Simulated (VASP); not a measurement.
# SbP in VASP: a series of runs

The runs below take SbP through single point, with PBE+D3(BJ).

All numbers are computed with VASP 6.6.1; they aren't measurements. Logs are shortened: lines on timing, memory, paths and dates and some standing lists are left out, and cuts for length are marked.

### 1 The slab as given

The cell holds a slab with vacuum, 2 atoms: a = 3.696 Å, b = 3.696 Å, c = 28.000 Å, α = 90.00°, β = 90.00°, γ = 120.00°.

The cell was built by a generator and needn't be a form met in nature.

### 2 Single point, PBE+D3(BJ)

The input, INCAR:

```
ALGO     = Normal         # electronic algorithm
DIPOL    = 0.5 0.5 0.500
EDIFF    = 1E-7           # SCF threshold, eV
ENCUT    = 520            # plane-wave cutoff, eV
GGA      = PE             # functional
IDIPOL   = 3            
ISIF     = 2              # what is computed and relaxed
ISMEAR   = 0              # smearing method
IVDW     = 12             # dispersion correction
LASPH    = True           # aspherical terms in the spheres
LCHARG   = False          # write CHGCAR
LDIPOL   = True         
LREAL    = False          # projectors in reciprocal space
LWAVE    = False          # write WAVECAR
NBANDS   = 12             # bands
NELM     = 60             # most SCF steps
PREC     = Accurate       # precision mode
SIGMA    = 0.02           # smearing width, eV
```

The input, KPOINTS:

```
k-points
0
Gamma
  9 9 1
```

The input, POSCAR:

```
SbP
1.0
    3.6961439337      0.0000000000      0.0000000000
   -1.8480719668      3.2009545427      0.0000000000
    0.0000000000      0.0000000000     28.0000000000
P Sb
1 1
Direct
    0.3333333333      0.6666666667      0.5257602343
    0.6666666667      0.3333333333      0.4742397657
```

Potentials or basis: VASP PAW PBE potentials, release 64 (P, Sb).

Launch:

```bash
cat potpaw_PBE.64/P/POTCAR potpaw_PBE.64/Sb/POTCAR > POTCAR
mpirun -np 1 vasp_std > vasp.out
```

OUTCAR:

```text
EDIFF = 1E-7
   ENCUT = 520
   GGA = PE
   ISIF = 2
   ISMEAR = 0
   IVDW = 12
   LASPH = True
   LREAL = False
   NELM = 60
   PREC = Accurate
 IVDW          = 12

 ion  position               nearest neighbor table
   1  0.333  0.667  0.526-   2 2.58   2 2.58   2 2.58
   2  0.667  0.333  0.474-   1 2.58   1 2.58   1 2.58

  LATTYP: Found a hexagonal cell.
 ALAT       =     3.6961439337
 C/A-ratio  =     7.5754625638

  Lattice vectors:

 A1 = (   3.6961439337,   0.0000000000,   0.0000000000)
 A2 = (  -1.8480719668,   3.2009545427,   0.0000000000)
 A3 = (   0.0000000000,   0.0000000000,  28.0000000000)

Analysis of symmetry for initial positions (statically):
=====================================================================
 Subroutine PRICEL returns:
 Original cell was already a primitive cell.

 Routine SETGRP: Setting up the symmetry group for a
 hexagonal supercell.

 Subroutine GETGRP returns: Found  6 space group operations
 (whereof  6 operations were pure point group operations)
 out of a pool of 24 trial point group operations.

The static configuration has the point symmetry C_3v.

Analysis of symmetry for dynamics (positions and initial velocities):
=====================================================================
 Subroutine PRICEL returns:
 Original cell was already a primitive cell.

 Routine SETGRP: Setting up the symmetry group for a
 hexagonal supercell.

 Subroutine GETGRP returns: Found  6 space group operations
 (whereof  6 operations were pure point group operations)
 out of a pool of 24 trial point group operations.

The dynamic configuration has the point symmetry C_3v.

 Subroutine INISYM returns: Found  6 space group operations
 (whereof  6 operations are pure point group operations),
 and found     1 'primitive' translations

----------------------------------------------------------------------------------------

                                     Primitive cell

  volume of cell :     331.2733

  direct lattice vectors                    reciprocal lattice vectors
     3.696143934  0.000000000  0.000000000     0.270552234  0.156203405  0.000000000
    -1.848071967  3.200954543  0.000000000     0.000000000  0.312406811  0.000000000
     0.000000000  0.000000000 28.000000000     0.000000000  0.000000000  0.035714286

  length of vectors
     3.696143934  3.696143934 28.000000000     0.312406811  0.312406811  0.035714286

  position of ions in fractional coordinates (direct lattice)
     0.333333333  0.666666667  0.525760234
     0.666666667  0.333333333  0.474239766

  ion indices of the primitive-cell ions
   primitive index   ion index
                 1           1
                 2           2

----------------------------------------------------------------------------------------

 KPOINTS: k-points

Automatic generation of k-mesh.
 Grid dimensions read from file:
 generate k-points for:    9    9    1

 Generating k-lattice:

  Cartesian coordinates                     Fractional coordinates (reciprocal lattice)
     0.030061359  0.017355934  0.000000000     0.111111111  0.000000000  0.000000000
     0.000000000  0.034711868  0.000000000     0.000000000  0.111111111  0.000000000
     0.000000000  0.000000000  0.035714286     0.000000000  0.000000000  1.000000000

  Length of vectors
     0.034711868  0.034711868  0.035714286

  Shift w.r.t. Gamma in fractional coordinates (k-lattice)
     0.000000000  0.000000000  0.000000000

 Subroutine IBZKPT returns following result:
 ===========================================

 Found     12 irreducible k-points:

 Following reciprocal coordinates:
            Coordinates               Weight
  0.000000  0.000000  0.000000      1.000000
  0.111111  0.000000  0.000000      6.000000
  0.222222  0.000000  0.000000      6.000000
  0.333333  0.000000  0.000000      6.000000
  0.444444  0.000000  0.000000      6.000000
  0.111111  0.111111  0.000000      6.000000
  0.222222  0.111111  0.000000     12.000000
  0.333333  0.111111  0.000000     12.000000
  0.444444  0.111111  0.000000      6.000000
  0.222222  0.222222  0.000000      6.000000
  0.333333  0.222222  0.000000     12.000000
  0.333333  0.333333  0.000000      2.000000
   k-points           NKPTS =     12   k-points in BZ     NKDIM =     12   number of bands    NBANDS=     12
   number of dos      NEDOS =    301   number of ions     NIONS =      2
   total plane-waves  NPLWV = 164640
   dimension x,y,z NGX =    28 NGY =   28 NGZ =  210
   dimension x,y,z NGXF=    56 NGYF=   56 NGZF=  420
   ions per type =               1   1
   NGX,Y,Z   is equivalent  to a cutoff of  12.59, 12.59, 12.47 a.u.
   NGXF,Y,Z  is equivalent  to a cutoff of  25.19, 25.19, 24.94 a.u.
 SYSTEM =  unknown system
   PREC   = accura    normal or accurate (medium, high low for compatibility)
   ISTART =      0    job   : 0-new  1-cont  2-samecut
   ICHARG =      2    charge: 1-file 2-atom 10-const
   ISPIN  =      1    spin polarized calculation?
   LNONCOLLINEAR =      F non collinear calculations
   LSORBIT =      F    spin-orbit coupling
   LASPH  =      T    aspherical Exc in radial PAW
   ENCUT  =  520.0 eV  38.22 Ry    6.18 a.u.   6.87  6.87 52.06*2*pi/ulx,y,z
   NELM   =     60;   NELMIN=  2; NELMDL= -5     # of ELM steps
   EDIFF  = 0.1E-06   stopping-criterion for ELM
   LREAL  =      F    real-space projection
   EDIFFG = 0.1E-05   stopping-criterion for IOM
   NSW    =      0    number of steps for IOM
   IBRION =     -1    ionic relax: 0-MD 1-quasi-New 2-CG
   NFREE  =      0    steps in history (QN), initial steepest desc. (CG)
   ISIF   =      2    stress and relaxation
   ISYM   =      2    0-nonsym 1-usesym 2-fastsym
   POTIM  = 0.5000    time-step for ionic-motion
   TEBEG  =    0.0;   TEEND  =   0.0 temperature during run
   PSTRESS=    0.0 pullay stress
   NELECT =      10.0000    total number of electrons
   NUPDOWN=      -1.0000    fix difference up-down
   EMIN   =  10.00;   EMAX   =-10.00  energy-range for DOS
   EFERMI =   0.00;   METHOD = LEGACY
   ISMEAR =     0;   SIGMA  =   0.02  broadening in eV -4-tet -1-fermi 0-gaus
   EFERMI_NEDOS =   21; number of points for ismear=-14 and -15
   IALGO  =     38    algorithm
   IMIX   =      4    mixing-type and parameters
     AMIX     =   0.40;   BMIX     =  1.00
     AMIX_MAG =   1.60;   BMIX_MAG =  1.00
  volume/ion in A,a.u.               =     165.64      1117.77
  Fermi-wavevector in a.u.,A,eV,Ry     =   0.509737  0.963263  3.535224  0.259832
  Thomas-Fermi vector in A             =   1.522393
   LORBIT       =      0    0 simple, 1 ext, 2 COOP (PROOUT), +10 PAW based schemes
   GGA     = PE    functional components
   LHFCALC =     F    Hartree Fock is set to
   AEXX    =    0.0000 exact exchange contribution
   IVDW    =    12    specifies the selected vdW correction
   LEPSILON=     F    determine dielectric tensor
   LRPA    =     F    only Hartree local field effects (RPA)
 non-spin polarized calculation
 Gauss-broadening in eV      SIGMA  =   0.02
  energy-cutoff  :      520.00
  volume of cell :      331.27
 maximum number of plane-waves:      8949
 NGX is ok and might be reduce to    28
   NGX = 13   NGY = 13   NGZ =105

 number of electron      10.0000000 magnetization

 dipolmoment           0.000000      0.000000     -0.000004 electrons x Angstroem

 number of electron       9.9999999 magnetization

 dipolmoment           0.000000      0.000000      0.050043 electrons x Angstroem

 Free energy of the ion-electron system (eV)
  ---------------------------------------------------
  ext. energy  EPLUGINS =         0.00000000
  ---------------------------------------------------
  free energy    TOTEN  =        -9.22829644 eV

  energy without entropy =       -9.22829644  energy(sigma->0) =       -9.22829644

 E-fermi :  -3.6997     XC(G=0):  -1.9112

 val. band max:       -3.8097238262   @ k =   0.0000   0.0000   0.0000
 cond. band min:      -2.1399459040   @ k =   0.3333   0.0000   0.0000
 fundamental gap:      1.6697779222
 Fermi energy:        -3.6997421032

 k-point     1 :       0.0000    0.0000    0.0000
  band No.  band energies     occupation
      1     -16.2280      2.00000
      2     -10.0643      2.00000
      3      -4.2907      2.00000
      4      -3.8097      2.00000
      5      -3.8097      2.00000
      6      -1.3881      0.00000
      7      -0.0945      0.00000
      8      -0.0945      0.00000
      9       0.8439      0.00000
     10       1.5419      0.00000
     11       1.7505      0.00000
     12       2.1819      0.00000

 k-point     2 :       0.1111    0.0000    0.0000
  band No.  band energies     occupation
      1     -16.0665      2.00000
      2     -10.0114      2.00000
      3      -4.9645      2.00000
      4      -4.2114      2.00000
      5      -4.1122      2.00000
      6      -0.9675      0.00000
      7      -0.0713      0.00000
      8       0.2085      0.00000
      9       1.0736      0.00000
     10       1.7256      0.00000
     11       1.9128      0.00000
     12       2.3648      0.00000

 k-point     3 :       0.2222    0.0000    0.0000
  band No.  band energies     occupation
      1     -15.5908      2.00000
      2     -10.0105      2.00000
      3      -6.5283      2.00000
      4      -4.7032      2.00000
      5      -4.0852      2.00000
      6      -1.7439      0.00000
      7       0.4888      0.00000
      8       0.6403      0.00000
      9       1.5631      0.00000
     10       2.2221      0.00000
     11       2.4259      0.00000
     12       2.8831      0.00000
[... 106 lines left out ...]
 k-point    11 :       0.3333    0.2222    0.0000
  band No.  band energies     occupation
      1     -13.5771      2.00000
      2     -11.7675      2.00000
      3      -7.5432      2.00000
      4      -6.1638      2.00000
      5      -4.9546      2.00000
      6      -1.5964      0.00000
      7      -0.0592      0.00000
      8       0.8506      0.00000
      9       3.0009      0.00000
     10       4.0634      0.00000
     11       4.3731      0.00000
     12       4.9132      0.00000

 k-point    12 :       0.3333    0.3333    0.0000
  band No.  band energies     occupation
      1     -13.0606      2.00000
      2     -12.2110      2.00000
      3      -7.9573      2.00000
      4      -5.7180      2.00000
      5      -5.3117      2.00000
      6      -1.9723      0.00000
      7       0.2309      0.00000
      8       1.1086      0.00000
      9       3.8209      0.00000
     10       4.2152      0.00000
     11       4.6908      0.00000
     12       5.0620      0.00000

------------------------ aborting loop because EDIFF is reached ----------------------------------------

 vacuum level on the upper side and lower side of the slab       (xc-potential included)         0.364        -0.388

 Edisp (eV)   -0.44451

 E8    (eV) :    -0.2040

  FORCE on cell =-STRESS in cart. coord.  units (eV):
  Direction    XX          YY          ZZ          XY          YZ          ZX
  --------------------------------------------------------------------------------------
  -------------------------------------------------------------------------------------
  Total      -0.00093    -0.00093     0.06706    -0.00000    -0.00000     0.00000
  in kB      -0.00452    -0.00452     0.32431    -0.00000    -0.00000     0.00000
  external pressure =        0.11 kB  Pullay stress =        0.00 kB

 VOLUME and BASIS-vectors are now :
 -----------------------------------------------------------------------------
  energy-cutoff  :      520.00
  volume of cell :      331.27
      direct lattice vectors                 reciprocal lattice vectors
     3.696143934  0.000000000  0.000000000     0.270552234  0.156203405  0.000000000
    -1.848071967  3.200954543  0.000000000     0.000000000  0.312406811  0.000000000
     0.000000000  0.000000000 28.000000000     0.000000000  0.000000000  0.035714286

 POSITION                                       TOTAL-FORCE (eV/Angst)
 -----------------------------------------------------------------------------------
     -0.00000      2.13397     14.72129        -0.000000     -0.000000      0.049701
      1.84807      1.06698     13.27871         0.000000      0.000000     -0.049701
 -----------------------------------------------------------------------------------
    total drift:                               -0.000000     -0.000000     -0.000391

  FREE ENERGIE OF THE ION-ELECTRON SYSTEM (eV)
  ---------------------------------------------------
  free  energy   TOTEN  =        -9.6728015165 eV

  energy  without entropy=       -9.6728015165  energy(sigma->0) =       -9.67280152

 vacuum level on the upper side and lower side of the slab         2.064         1.298
```

Run time: 1.8 min. Hardware: 1 thread of Intel Xeon Platinum 8375C at 2.90GHz (Ice Lake), shared host; peak memory 0.43 GiB.

Results:

* Free energy: -9.6728 eV
* Largest force: 0.050 eV/Å
* Band gap on the k mesh: 1.67 eV, indirect (least direct gap 2.21 eV)
* Dispersion energy per atom: -0.222 eV

Forces in eV/Å, atoms in the order of the input:
```
P    0.000  0.000  0.050
Sb   0.000  0.000 -0.050
```

Caveat: spin-orbit coupling is left out, which moves the levels of the heavy elements.

### 3 Single point, PBE+D3(BJ)

This run uses another cell than the first one, of 166.12 Å³/atom, 1.003 times its volume.

The input, INCAR:

```
ALGO = Normal
DIPOL = 0.5 0.5 0.500
EDIFF = 1E-7
ENCUT = 520
GGA = PE
IDIPOL = 3
ISIF = 2
ISMEAR = 0
IVDW = 12
LASPH = T
LCHARG = F
LDIPOL = T
LREAL = F
LWAVE = F
NBANDS = 12
NELM = 80
PREC = Accurate
SIGMA = 0.02
```

KPOINTS is that of step 2.

The input, POSCAR:

```
SbP
1.0
    3.7014796877      0.0000000000      0.0000000000
   -1.8507398438      3.2055754411      0.0000000000
    0.0000000000      0.0000000000     28.0000000000
P Sb
1 1
Direct
    0.3333333333      0.6666666667      0.5256988473
    0.6666666667      0.3333333333      0.4743011527
```

Potentials or basis: VASP PAW PBE potentials, release 64 (P, Sb).

Launch:

```bash
cat potpaw_PBE.64/P/POTCAR potpaw_PBE.64/Sb/POTCAR > POTCAR
mpirun -np 1 vasp_std > vasp.out
```

Run time: 1.9 min. Hardware: 1 thread of Intel Xeon Platinum 8375C at 2.90GHz (Ice Lake), shared host; peak memory 0.43 GiB.

The run converged. Its results:

| Quantity | Value |
| --- | --- |
| Free energy | -9.6725 eV |
| Largest force | 0.070 eV/Å |
| Band gap on the k mesh | 1.69 eV, indirect (least direct gap 2.20 eV) |
| Dispersion energy per atom | -0.222 eV |

Forces on the atoms (eV/Å):
```
P    0.000  0.000  0.070
Sb   0.000  0.000 -0.070
```

Levels at points of the mesh, in eV from the valence-band top:
```tsv
k point	band 3	band 4	band 5	band 6	band 7	band 8
(0.00, 0.00, 0.00)	-0.44	0.00	0.00	2.41	3.72	3.72
```

Caveat: spin-orbit coupling is left out, which moves the levels of the heavy elements.
